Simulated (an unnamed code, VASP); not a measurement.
# Si (diamond-structure Si, size series): VASP beside the unnamed code, part 2 of 2

Aim: how closely do two programs agree when they are given the same cell, functional and k mesh? Of the first pair: The cell is taken from a series of runs on this material, whose earlier steps may have relaxed, scaled, displaced or heated it; both programs get it as it stands.

VASP 6.6.1 and the unnamed code.

So far. Step 3 (VASP: single point, PBE, pair 1): The run ends at a pressure of -0.11 GPa, with forces up to 4.2e-4 eV/Å.

### 5. The unnamed code: relaxation, PBE

Level of this step: the unnamed code beside VASP: Kohn-Sham DFT, plane waves, PBE (unnamed code).

This run makes the geometry at which the two programs are then compared. The cell compared in this pair holds 1188.62 Å³, against 1320.69 Å³ for the pair before.

The structure compared here is the end of the unnamed-code relaxation.

input.yaml

```yaml
crystal:
  lattice:
    - [10.59298, 6.0e-05, 2.0e-05]
    - [6.0e-05, 10.59274, -6.0e-05]
    - [2.0e-05, -6.0e-05, 10.59296]
  atoms:
    - { symbol: Si, position: [0.00018, 0.99969, 0.00057] }
    - { symbol: Si, position: [0.12521, 0.12467, 0.12556] }
    - { symbol: Si, position: [0.00019, 0.24966, 0.25056] }
    - { symbol: Si, position: [0.12516, 0.37465, 0.37558] }
    - { symbol: Si, position: [0.25016, 0.99965, 0.25059] }
    - { symbol: Si, position: [0.37517, 0.12467, 0.37556] }
    - { symbol: Si, position: [0.25021, 0.24968, 0.00057] }
    - { symbol: Si, position: [0.3752, 0.37468, 0.12558] }
    - { symbol: Si, position: [0.00018, 0.99969, 0.50057] }
    - { symbol: Si, position: [0.12521, 0.12467, 0.62557] }
    - { symbol: Si, position: [0.00019, 0.24966, 0.75056] }
    - { symbol: Si, position: [0.12517, 0.37465, 0.87559] }
    - { symbol: Si, position: [0.25017, 0.99965, 0.75059] }
    - { symbol: Si, position: [0.37518, 0.12467, 0.87556] }
    - { symbol: Si, position: [0.2502, 0.24968, 0.50058] }
    - { symbol: Si, position: [0.37519, 0.37469, 0.62558] }
    - { symbol: Si, position: [0.00018, 0.49969, 0.00057] }
    - { symbol: Si, position: [0.1252, 0.62467, 0.12557] }
    - { symbol: Si, position: [0.00019, 0.74966, 0.25057] }
    - { symbol: Si, position: [0.12517, 0.87465, 0.3756] }
    - { symbol: Si, position: [0.25017, 0.49965, 0.25058] }
    - { symbol: Si, position: [0.37517, 0.62467, 0.37556] }
    - { symbol: Si, position: [0.2502, 0.74968, 0.00059] }
    - { symbol: Si, position: [0.3752, 0.87469, 0.12559] }
    - { symbol: Si, position: [0.00018, 0.49969, 0.50056] }
    - { symbol: Si, position: [0.1252, 0.62467, 0.62557] }
    - { symbol: Si, position: [0.00018, 0.74966, 0.75057] }
    - { symbol: Si, position: [0.12517, 0.87465, 0.87559] }
    - { symbol: Si, position: [0.25016, 0.49965, 0.75058] }
    - { symbol: Si, position: [0.37516, 0.62467, 0.87556] }
    - { symbol: Si, position: [0.2502, 0.74968, 0.50059] }
    - { symbol: Si, position: [0.3752, 0.87467, 0.62558] }
    - { symbol: Si, position: [0.50018, 0.99969, 0.00057] }
    - { symbol: Si, position: [0.62521, 0.12467, 0.12557] }
    - { symbol: Si, position: [0.50019, 0.24965, 0.25056] }
    - { symbol: Si, position: [0.62516, 0.37465, 0.37559] }
    - { symbol: Si, position: [0.75017, 0.99965, 0.25059] }
    - { symbol: Si, position: [0.87518, 0.12468, 0.37556] }
    - { symbol: Si, position: [0.75021, 0.24968, 0.00058] }
    - { symbol: Si, position: [0.8752, 0.37469, 0.12559] }
    - { symbol: Si, position: [0.50017, 0.99969, 0.50057] }
    - { symbol: Si, position: [0.62521, 0.12466, 0.62556] }
    - { symbol: Si, position: [0.50019, 0.24966, 0.75056] }
    - { symbol: Si, position: [0.62517, 0.37465, 0.87558] }
    - { symbol: Si, position: [0.75016, 0.99965, 0.7506] }
    - { symbol: Si, position: [0.87518, 0.12467, 0.87555] }
    - { symbol: Si, position: [0.7502, 0.24968, 0.50058] }
    - { symbol: Si, position: [0.8752, 0.37468, 0.62557] }
    - { symbol: Si, position: [0.50018, 0.49969, 0.00057] }
    - { symbol: Si, position: [0.62519, 0.62467, 0.12558] }
    - { symbol: Si, position: [0.50018, 0.74966, 0.25057] }
    - { symbol: Si, position: [0.62516, 0.87465, 0.37559] }
    - { symbol: Si, position: [0.75016, 0.49965, 0.25059] }
    - { symbol: Si, position: [0.87516, 0.62468, 0.37556] }
    - { symbol: Si, position: [0.7502, 0.74968, 0.0006] }
    - { symbol: Si, position: [0.8752, 0.87469, 0.12559] }
    - { symbol: Si, position: [0.50018, 0.49969, 0.50057] }
    - { symbol: Si, position: [0.6252, 0.62466, 0.62557] }
    - { symbol: Si, position: [0.50019, 0.74966, 0.75058] }
    - { symbol: Si, position: [0.62517, 0.87465, 0.8756] }
    - { symbol: Si, position: [0.75017, 0.49965, 0.75059] }
    - { symbol: Si, position: [0.87517, 0.62467, 0.87556] }
    - { symbol: Si, position: [0.7502, 0.74968, 0.50059] }
    - { symbol: Si, position: [0.87519, 0.87469, 0.62559] }
kpoints:
  mp_grid: { grid: [1, 1, 1] }
hamiltonian:
  xc: pbe
scf:
  occupations: { method: fixed }
output:
  forces: true
  eigenvalues: true
  stress: true
relax:
  f_tol: 0.05
  max_steps: 70
```

Run with:

```bash
> dft run input.yaml --threads 4 --pin off --max-ram 8192MiB --backend cpu --events-out ev --progress --plain --runs-dir out
```

Numbers of over 12 decimals in the logs are rounded to 6 here.

The program printed:

```text
[...]
Warning: output.stress: scf.convergence.dr2_threshold = 1e-7 eV (the SCF's general default) is looser than the 6.4e-9 eV advised for a printed stress (1e-10 eV for each atom of the cell: 64). What an SCF threshold leaves in a stress goes as its square root, and in the free energy as the threshold itself, and one threshold admits the most on a small cell: [figures from the program's tests cut] Every solve of this run  [...]
[...]
Crystal: 64 atoms, lattice volume = 1188.622 Å³
[...]
- { symbol: Si, position: [-0.000519505, 0.248225, 0.249115] }
    - { symbol: Si, position: [0.123112, 0.372544, 0.375986] }
    - { symbol: Si, position: [0.249694, 0.996977, 0.252051] }
    - { symbol: Si, position: [0.372892, 0.125630, 0.375085] }
    - { symbol: Si, position: [0.250795, 0.251117, 0.0021472] }
    - { symbol: Si, position: [0.377517, 0.376831, 0.124875] }
[...]
- { symbol: Si, position: [0.749771, 0.496944, 0.752002] }
    - { symbol: Si, position: [0.872873, 0.625641, 0.875123] }
    - { symbol: Si, position: [0.750679, 0.751068, 0.502236] }
    - { symbol: Si, position: [0.877410, 0.876875, 0.624883] }
[key lines of the parts left out:]
P = ⅓ Tr σ = 11.6739 GPa (116.739 kbar)
```

Wall time 76 s (4 threads of Arm Neoverse V1, shared host); peak memory 0.98 GiB.

### 6. VASP: single point, PBE, pair 2

The same cell, functional and mesh now go to VASP, with its own data sets.

INCAR

```
SYSTEM = Si
PREC = Accurate
ENCUT = 500
EDIFF = 1E-06
NELM = 120
ISMEAR = 0
SIGMA = 0.01
LREAL = Auto
ALGO = Normal
GGA = PE
NBANDS = 176
LORBIT = 11
LWAVE = .FALSE.
LCHARG = .FALSE.
ISIF = 2
LASPH = .TRUE.
GGA_COMPAT = .FALSE.
EFERMI = MIDGAP
NCORE = 2
```

POSCAR

```
Si
1.0
   10.5929800000      0.0000600000      0.0000200000
    0.0000600000     10.5927400000     -0.0000600000
    0.0000200000     -0.0000600000     10.5929600000
Si
64
Direct
    0.0009000000      0.0024200000      0.9989200000
    0.1272500000      0.1237700000      0.1262700000
    0.9994800000      0.2482300000      0.2491200000
    0.1231100000      0.3725400000      0.3759900000
    0.2496900000      0.9969800000      0.2520500000
    0.3728900000      0.1256300000      0.3750800000
    0.2508000000      0.2511200000      0.0021500000
    0.3775200000      0.3768300000      0.1248800000
    0.0008800000      0.0025200000      0.4988800000
    0.1272600000      0.1236600000      0.6263800000
    0.9995500000      0.2482900000      0.7490800000
    0.1231900000      0.3725000000      0.8761300000
    0.2498100000      0.9969100000      0.7520300000
    0.3730600000      0.1255700000      0.8750700000
    0.2505600000      0.2511200000      0.5021800000
    0.3773600000      0.3767900000      0.6248900000
    0.0008700000      0.5024200000      0.9989700000
    0.1271900000      0.6237400000      0.1263900000
    0.9994500000      0.7482500000      0.2492100000
    0.1231400000      0.8725300000      0.3761300000
    0.2497900000      0.4969000000      0.2519700000
    0.3730100000      0.6255900000      0.3749800000
    0.2505400000      0.7511300000      0.0021600000
    0.3773000000      0.8768400000      0.1248900000
    0.0009300000      0.5024400000      0.4989500000
    0.1272500000      0.6238100000      0.6263800000
    0.9993700000      0.7481900000      0.7491700000
    0.1231000000      0.8725200000      0.8759700000
    0.2496900000      0.4968700000      0.7519800000
    0.3728100000      0.6256000000      0.8750600000
    0.2507000000      0.7510700000      0.5021300000
    0.3774400000      0.8767100000      0.6248700000
    0.5009300000      0.0024400000      0.9990700000
    0.6273300000      0.1238400000      0.1263600000
    0.4994500000      0.2481900000      0.2491900000
    0.6231300000      0.3725100000      0.3761000000
    0.7497400000      0.9968100000      0.2519400000
    0.8728700000      0.1256200000      0.3749300000
    0.7507600000      0.2510900000      0.0020700000
    0.8773800000      0.3768200000      0.1249200000
    0.5008400000      0.0024200000      0.4989200000
    0.6272000000      0.1236900000      0.6263400000
    0.4994900000      0.2482500000      0.7491700000
    0.6232200000      0.3725300000      0.8760400000
    0.7497500000      0.9969200000      0.7520300000
    0.8730700000      0.1256000000      0.8749200000
    0.7506600000      0.2510400000      0.5021700000
    0.8773800000      0.3768000000      0.6248300000
    0.5008900000      0.5024800000      0.9988600000
    0.6271700000      0.6237000000      0.1264400000
    0.4994300000      0.7483100000      0.2491100000
    0.6231500000      0.8724800000      0.3761000000
    0.7497600000      0.4969100000      0.2520700000
    0.8729400000      0.6256100000      0.3750700000
    0.7505200000      0.7511200000      0.0022200000
    0.8774000000      0.8767700000      0.1248300000
    0.5009000000      0.5024200000      0.4989800000
    0.6272000000      0.6237000000      0.6263700000
    0.4994700000      0.7481800000      0.7492400000
    0.6231000000      0.8725900000      0.8760600000
    0.7497700000      0.4969400000      0.7520000000
    0.8728700000      0.6256400000      0.8751200000
    0.7506800000      0.7510700000      0.5022400000
    0.8774100000      0.8768800000      0.6248800000
```

KPOINTS

```
Automatic mesh
0
Gamma
1 1 1
0 0 0
```

PAW data sets: Si (PBE family, release 64).

Run with:

```bash
> mpirun -np 8 vasp_gam
```

The program printed:

```text
[... set-up lines as in an earlier step ...]
 entering main loop
       N       E                     dE             d eps       ncg     rms          rms(c)
DAV:   1     0.129259762868E+04    0.12926E+04   -0.11055E+05   352   0.125E+03
DAV:   2    -0.165723235414E+03   -0.14583E+04   -0.13418E+04   456   0.215E+02
DAV:   3    -0.339299943190E+03   -0.17358E+03   -0.16442E+03   440   0.632E+01
DAV:   4    -0.344419232401E+03   -0.51193E+01   -0.50854E+01   416   0.129E+01
[...]
DAV:  11    -0.336202242279E+03    0.31196E-04   -0.93688E-05   400   0.200E-02    0.224E-02
DAV:  12    -0.336202254439E+03   -0.12160E-04   -0.11853E-05   408   0.709E-03    0.181E-02
DAV:  13    -0.336202254316E+03    0.12303E-06   -0.36822E-06   304   0.377E-03
   1 F= -.33620225E+03 E0= -.33620225E+03  d E =0.000000E+00
```

OUTCAR, selected parts (step 6):

```text
  Total       85.8986327     86.1246046     85.8187146      0.1364669     -0.1522643     -0.0183932
  in kB      115.7851962    116.0897902    115.6774723      0.1839476     -0.2052414     -0.0247927
  external PRESSURE =     115.8508196 kB  Pullay stress =       0.0000000 kB

 POSITION                                       TOTAL-FORCE (eV/Angst)
 -----------------------------------------------------------------------------------
      0.00955      0.02557     10.58152         0.010197     -0.004291     -0.006665
      1.34797      1.31106      1.33757        -0.014272      0.000961      0.001428
     10.58749      2.62948      2.63892         0.001004     -0.010028     -0.008366
      1.30413      3.94620      3.98283         0.006602      0.009662      0.021251
      2.64503     10.56075      2.66990         0.001372     -0.002189     -0.005382
      3.95003      1.33077      3.97321         0.009634      0.001044      0.003870
      2.65673      2.66006      0.02276        -0.006060      0.005959      0.002093
      3.99909      3.99168      1.32283        -0.014230     -0.009718     -0.007983
      0.00933      0.02666      5.28462         0.004858     -0.008486      0.000569
      1.34808      1.30987      6.63521        -0.016430      0.008755     -0.005649
     10.58824      2.63009      7.93498         0.002775     -0.010210     -0.000645
      1.30499      3.94575      9.28079        -0.002930      0.011179      0.013155
      2.64631     10.55998      7.96617         0.006721     -0.003257     -0.005615
      3.95184      1.33010      9.26958         0.005960     -0.000173      0.003044
[...]
-----------------------------------------------------------------------------------
    total drift:                                0.034154      0.066656     -0.036948

  FREE ENERGIE OF THE ION-ELECTRON SYSTEM (eV)
  ---------------------------------------------------
  free  energy   TOTEN  =      -336.2022543160 eV

  energy  without entropy=     -336.2022543160  energy(sigma->0) =     -336.20225432

[... 1 part as in an earlier step ...]

[... 1 further part left out ...]
```

The run ends at a pressure of 11.59 GPa, with forces up to 0.024 eV/Å.

### 7. Comparison

Compared:

| quantity | unnamed code | VASP | difference |
| --- | --- | --- | --- |
| pressure (GPa) | 11.67 | 11.59 | +0.09 |
| gap on the k mesh (eV) | 0.520 | 0.521 | -0.001 |

The largest component of a force difference here is 6 meV/Å. A gap on the mesh is an upper bound, since the band edges may lie between its points.

### 8. Outcome

| Item | Value |
| --- | --- |
| difference in gap on the k mesh (single point, PBE, pair 1) | -0.0020 eV |
| difference in gap on the k mesh (single point, PBE, pair 2) | -0.0010 eV |

What this shows: The difference in gap on the k mesh is -0.0020 eV (single point, PBE, pair 1), within the 0.08 eV picked in this series as the mark of a large difference. How closely two codes agree says nothing of how well the functional describes the real material.

[Lines on the potential files, build, host, timing and source positions are cut from VASP's logs without a mark.]

[Logs are printed without paths, hosts, clocks, repeated set-up lines and the standing remarks that a program may print on its own settings, such as how far it seeks lower states.]

[Hosts, paths, dates, database ids (printed as entryN), source tags and the programs' standing remarks are cut or masked in the printed files.]

[VASP runs that did not converge can be left out without a line of their own.]
